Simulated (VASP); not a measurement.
Input of a VASP 6.6.1 run:

INCAR

```
ALGO = Fast
DIPOL = 0.5 0.5 0.501
EDIFF = 1E-6
ENCUT = 520
GGA = PS
IDIPOL = 3
ISIF = 2
ISMEAR = 0
IVDW = 13
LASPH = True
LCHARG = False
LDIPOL = True
LREAL = False
LWAVE = False
NBANDS = 48
NELM = 100
PREC = Accurate
SIGMA = 0.04
```

File KPOINTS:

```
k-points
0
Gamma
  12 12 1
```

File POSCAR:

```
In2SeS
1.0
    3.8924619657      0.0000000000      0.0000000000
   -1.9462309829      3.3709709455      0.0000000000
    0.0000000000      0.0000000000     28.7600000000
Se In S
2 4 2
Direct
    0.6666666667      0.3333333333      0.2678302487
    0.6666666667      0.3333333333      0.4563511750
    0.3333333333      0.6666666667      0.3142505151
    0.3333333333      0.6666666667      0.4100597258
    0.3333333333      0.6666666667      0.5925024624
    0.3333333333      0.6666666667      0.6887928195
    0.0000000000      0.0000000000      0.5524540917
    0.0000000000      0.0000000000      0.7288855263
```

Potentials or basis: VASP PAW PBE potentials, release 64 (Se, In_d, S).

Run with:

```bash
$ cat potpaw_PBE.64/Se/POTCAR potpaw_PBE.64/In_d/POTCAR potpaw_PBE.64/S/POTCAR > POTCAR
$ mpirun -np 1 vasp_std > vasp.out
```

Q: What does it give for the largest force?

A: 0.022 eV/Å.

Q: What does it give for the dispersion energy per atom?

A: -0.163 eV.

Forces in eV/Å, atoms in the order of the input:
```
Se   0.000  0.000 -0.021
Se   0.000  0.000  0.019
In   0.000  0.000  0.020
In   0.000  0.000 -0.022
In   0.000  0.000  0.010
In   0.000  0.000 -0.009
S    0.000  0.000 -0.007
S    0.000  0.000  0.009
```

Caveat: the PAW data sets were made with another functional, which shifts forces and pressure a little.

The PBEsol+D4 single point behind this (8 atoms in its input) took 18 min of wall time on one MPI rank of Intel Xeon Platinum 8488C (Sapphire Rapids). The host was shared, so the time is rough.
